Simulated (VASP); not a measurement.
# MgPbF4 (P4/mmm) in VASP: single point with PBE

Aim: the single point of MgPbF4 with PBE.

Everything below comes from runs of VASP 6.6.1. Logs are shortened: lines on timing, memory, paths and dates and some standing lists are left out, and cuts for length are marked.

**1. The cell of the first run**

It takes space group P4/mmm (No. 123, tetragonal). The conventional cell has a = 3.818 Å, b = 3.818 Å, c = 5.779 Å, α = 90.00°, β = 90.00°, γ = 90.00°. Pb (site symmetry 4/mmm) has 8 F at 2.53 Å within 3.3 Å. Mg (site symmetry 4/mmm) has 8 F at 2.27 Å within 3.0 Å. Within 3.0 Å of F (site symmetry 2mm) lie 2 Mg at 2.27 Å and 5 F at 2.47 to 2.70 Å and 2 Pb at 2.53 Å.

**2. Single point, PBE**

File POSCAR:

```
MgPbF4
1.0
    3.8176072899      0.0000000000      0.0000000000
    0.0000000000      3.8176072899      0.0000000000
    0.0000000000      0.0000000000      5.7790192044
Pb Mg F
1 1 4
Direct
    0.5000000000      0.5000000000      0.0000000000
    0.0000000000      0.0000000000      0.5000000000
    0.0000000000      0.5000000000      0.2863262778
    0.0000000000      0.5000000000      0.7136737222
    0.5000000000      0.0000000000      0.7136737222
    0.5000000000      0.0000000000      0.2863262778
```

File INCAR.step1:

```
SYSTEM = MgPbF4
  PREC = Accurate
  ENCUT = 520
  EDIFF = 1E-6
  ISMEAR = -1
  SIGMA = 0.03
  LREAL = .FALSE.
  LASPH = .TRUE.
  NELM = 60
  ALGO = Normal
  ISIF = 2
  LWAVE = .FALSE.
  LCHARG = .TRUE.
  GGA = PE
  NBANDS = 31
```

File KPOINTS.step1:

```
Automatic mesh
0
G
  8 8 6
  0 0 0
```

File INCAR.step2:

```
SYSTEM = MgPbF4
  PREC = Accurate
  ENCUT = 520
  EDIFF = 1E-6
  ISMEAR = -5
  SIGMA = 0.03
  LREAL = .FALSE.
  LASPH = .TRUE.
  NELM = 60
  ALGO = Normal
  ISIF = 2
  LWAVE = .FALSE.
  LCHARG = .FALSE.
  GGA = PE
  LORBIT = 10
  NEDOS = 1001
  ICHARG = 11
```

File KPOINTS.step2:

```
Automatic mesh
0
G
  12 12 9
  0 0 0
```

Potentials or basis: VASP PAW PBE potentials, release 64 (Pb_d, Mg, F).

Started as:

```console
cat potpaw_PBE.64/Pb_d/POTCAR potpaw_PBE.64/Mg/POTCAR potpaw_PBE.64/F/POTCAR > POTCAR
cp INCAR.step1 INCAR
cp KPOINTS.step1 KPOINTS
mpirun -np 1 vasp_std > vasp.out
cp INCAR.step2 INCAR
cp KPOINTS.step2 KPOINTS
mpirun -np 1 vasp_std > vasp.out
```

OUTCAR:

```text
SYSTEM = MgPbF4
   PREC = Accurate
   ENCUT = 520
   EDIFF = 1E-6
   ISMEAR = -5
   LREAL = .FALSE.
   LASPH = .TRUE.
   NELM = 60
   ISIF = 2
   GGA = PE
   LORBIT = 10
   ICHARG = 11

 ion  position               nearest neighbor table
   1  0.500  0.500  0.000-   3 2.53   4 2.53   5 2.53   6 2.53   5 2.53   6 2.53   3 2.53   4 2.53

   2  0.000  0.000  0.500-   3 2.27   4 2.27   5 2.27   6 2.27   3 2.27   4 2.27   5 2.27   6 2.27

   3  0.000  0.500  0.286-   2 2.27   2 2.27   1 2.53   1 2.53
   4  0.000  0.500  0.714-   2 2.27   2 2.27   1 2.53   1 2.53
   5  0.500  0.000  0.714-   2 2.27   2 2.27   1 2.53   1 2.53
   6  0.500  0.000  0.286-   2 2.27   2 2.27   1 2.53   1 2.53

  LATTYP: Found a simple tetragonal cell.
 ALAT       =     3.8176072899
 C/A-ratio  =     1.5137804299

  Lattice vectors:

 A1 = (   3.8176072899,   0.0000000000,   0.0000000000)
 A2 = (   0.0000000000,   3.8176072899,   0.0000000000)
 A3 = (   0.0000000000,   0.0000000000,   5.7790192044)

Analysis of symmetry for initial positions (statically):
=====================================================================
 Subroutine PRICEL returns:
 Original cell was already a primitive cell.

 Routine SETGRP: Setting up the symmetry group for a
 simple tetragonal supercell.

 Subroutine GETGRP returns: Found 16 space group operations
 (whereof 16 operations were pure point group operations)
 out of a pool of 16 trial point group operations.

The static configuration has the point symmetry D_4h.

Analysis of symmetry for dynamics (positions and initial velocities):
=====================================================================
 Subroutine PRICEL returns:
 Original cell was already a primitive cell.

 Routine SETGRP: Setting up the symmetry group for a
 simple tetragonal supercell.

 Subroutine GETGRP returns: Found 16 space group operations
 (whereof 16 operations were pure point group operations)
 out of a pool of 16 trial point group operations.

The dynamic configuration has the point symmetry D_4h.

 Subroutine INISYM returns: Found 16 space group operations
 (whereof 16 operations are pure point group operations),
 and found     1 'primitive' translations

----------------------------------------------------------------------------------------

                                     Primitive cell

[... 110 lines left out ...]
   PSTRESS=    0.0 pullay stress
   NELECT =      44.0000    total number of electrons
   NUPDOWN=      -1.0000    fix difference up-down
   EMIN   =  10.00;   EMAX   =-10.00  energy-range for DOS
   EFERMI =   0.00;   METHOD = LEGACY
   ISMEAR =    -5;   SIGMA  =   0.03  broadening in eV -4-tet -1-fermi 0-gaus
   EFERMI_NEDOS =   21; number of points for ismear=-14 and -15
   IALGO  =     38    algorithm
   IMIX   =      4    mixing-type and parameters
     AMIX     =   0.40;   BMIX     =  1.00
     AMIX_MAG =   1.60;   BMIX_MAG =  1.00
  volume/ion in A,a.u.               =      14.04        94.73
  Fermi-wavevector in a.u.,A,eV,Ry     =   1.318500  2.491604 23.652947  1.738443
  Thomas-Fermi vector in A             =   2.448465
   LORBIT       =     10    0 simple, 1 ext, 2 COOP (PROOUT), +10 PAW based schemes
   GGA     = PE    functional components
   LHFCALC =     F    Hartree Fock is set to
   AEXX    =    0.0000 exact exchange contribution
   IVDW    =     0    specifies the selected vdW correction
   LEPSILON=     F    determine dielectric tensor
   LRPA    =     F    only Hartree local field effects (RPA)
 non-spin polarized calculation
 Fermi weights with tetrahedron method with Bloechl corrections
  energy-cutoff  :      520.00
  volume of cell :       84.22
 maximum number of plane-waves:      2290

 number of electron      43.9999998 magnetization

 Free energy of the ion-electron system (eV)
  ---------------------------------------------------
  ext. energy  EPLUGINS =         0.00000000
  ---------------------------------------------------
  free energy    TOTEN  =       -28.96115347 eV

  energy without entropy =      -28.96115347  energy(sigma->0) =      -28.96115347

 E-fermi :   1.8369     XC(G=0):  -9.6324

 val. band max:        1.8249794705   @ k =   0.5000   0.0000   0.4444
 cond. band min:       5.6830949332   @ k =   0.5000   0.0000   0.0000
 fundamental gap:      3.8581154627
 Fermi energy:         1.8369323221

 k-point     1 :       0.0000    0.0000    0.0000
  band No.  band energies     occupation
      1     -19.9830      2.00000
      2     -19.5365      2.00000
      3     -19.2345      2.00000
      4     -18.8867      2.00000
      5     -12.9823      2.00000
      6     -12.9262      2.00000
[... 685 lines left out ...]
     25      10.0735      0.00000
     26      10.7214      0.00000

 [... further k-points ...]

------------------------ aborting loop because EDIFF is reached ----------------------------------------

  FORCE on cell =-STRESS in cart. coord.  units (eV):
  Direction    XX          YY          ZZ          XY          YZ          ZX
  --------------------------------------------------------------------------------------
  -------------------------------------------------------------------------------------
  Total       -0.2408121     -0.2408121     -0.2003491      0.0000000      0.0000000     -0.0000000
  in kB       -4.5809143     -4.5809143     -3.8111968      0.0000000      0.0000000     -0.0000000
  external PRESSURE =      -4.3243418 kB  Pullay stress =       0.0000000 kB

 VOLUME and BASIS-vectors are now :
 -----------------------------------------------------------------------------
  energy-cutoff  :      520.00
  volume of cell :       84.22
      direct lattice vectors                 reciprocal lattice vectors
     3.817607290  0.000000000  0.000000000     0.261944177  0.000000000  0.000000000
     0.000000000  3.817607290  0.000000000     0.000000000  0.261944177  0.000000000
     0.000000000  0.000000000  5.779019204     0.000000000  0.000000000  0.173039743

 POSITION                                       TOTAL-FORCE (eV/Angst)
 -----------------------------------------------------------------------------------
      1.90880      1.90880      0.00000         0.000000      0.000000      0.000000
      0.00000      0.00000      2.88951         0.000000      0.000000      0.000000
      0.00000      1.90880      1.65469         0.000000      0.000000      0.017557
      0.00000      1.90880      4.12433         0.000000      0.000000     -0.017557
      1.90880      0.00000      4.12433         0.000000     -0.000000     -0.017557
      1.90880      0.00000      1.65469         0.000000     -0.000000      0.017557
 -----------------------------------------------------------------------------------
    total drift:                                0.000000      0.000000      0.000000

  FREE ENERGIE OF THE ION-ELECTRON SYSTEM (eV)
  ---------------------------------------------------
  free  energy   TOTEN  =       -28.9611534691 eV

  energy  without entropy=      -28.9611534691  energy(sigma->0) =      -28.96115347

 total charge

# of ion       s       p       d       tot
------------------------------------------
    1        1.551   0.320   9.875  11.746
    2        0.085   0.084   0.034   0.204
    3        1.739   4.352   0.000   6.091
    4        1.739   4.352   0.000   6.091
    5        1.739   4.352   0.000   6.091
    6        1.739   4.352   0.000   6.091
--------------------------------------------------
tot          8.592  17.812   9.909  36.314
```

Run time: 3.7 min. Hardware: 1 thread of AMD EPYC 7R13 (Zen 3), shared host; peak memory 0.38 GiB.

What came out:

```
Valence electrons inside the program's atomic spheres : Pb 11.75; Mg 0.20; F 6.09
```

Caveat: spin-orbit coupling is left out, which moves the levels of the heavy elements.
